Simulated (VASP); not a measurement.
All values below come from r2SCAN meta-GGA, VASP's PBE PAW potentials (set 64) (plane waves; VASP).

The input files of a VASP run:

**KPOINTS**
```
Automatic mesh
0
Gamma
13 13 13
0 0 0
```

### INCAR
```
ALGO=Normal
EDIFF=1E-6
EDIFFG=-0.01
ENCUT=520
IBRION=2
ISIF=3
ISMEAR=1
LASPH=T
LCHARG=F
LMAXMIX=4
LMIXTAU=T
LREAL=F
LWAVE=F
METAGGA=R2SCAN
NELM=100
NSW=60
PREC=Accurate
SIGMA=0.1
SYSTEM=CrN
```

**POSCAR**
```
CrN
1
    2.4840029613     0.0000000000    -0.0000000000
    0.0000000000     2.4840029613     0.0000000000
   -0.0000000000    -0.0000000000     2.4840029613
Cr N
1 1
Direct
  0.0000000000   0.0000000000   0.0000000000
  0.5000000000   0.5000000000   0.5000000000
```

POTCAR, in this order: Cr_pv N (PBE.64 set). Program: vasp_std.

Question: Estimate the energy per atom (σ→0) and band gap (on the k-mesh).

Answer: 
```
Quantity                                                     Value
------------------------  ----------------------------------------
energy per atom (σ→0)                              -11875 meV/atom
band gap (on the k-mesh)  none (metal, semimetal or under 0.01 eV)
```

### OSZICAR
```
...
DAV:   2    -0.237510240283E+02    0.98872E-03   -0.11922E-02  2308   0.166E+00    0.192E-01
DAV:   3    -0.237504762849E+02    0.54774E-03   -0.27617E-03  2404   0.672E-01    0.738E-02
DAV:   4    -0.237504185391E+02    0.57746E-04   -0.20970E-04  2072   0.196E-01    0.176E-02
DAV:   5    -0.237504135161E+02    0.50230E-05   -0.21520E-05  2564   0.572E-02    0.145E-02
DAV:   6    -0.237504136873E+02   -0.17117E-06   -0.14243E-05  2136   0.590E-02    0.724E-03
DAV:   7    -0.237504183328E+02   -0.46455E-05   -0.44367E-06  2104   0.256E-02    0.367E-03
DAV:   8    -0.237504186605E+02   -0.32769E-06   -0.19996E-06  1868   0.160E-02
   3 F= -.23750419E+02 E0= -.23750491E+02  d E =-.151967E-04
```

The structure was generated: CrN was put into the CsCl type type (Pm-3m), which need not be its known phase. This run relaxes it. Symmetry was kept, so distortions that lower it aren't found. The start is the result of an earlier pass. The run is not spin-polarised, so no magnetic state was tried. The electron count is odd and the run is not spin-polarised, which forces a metal.
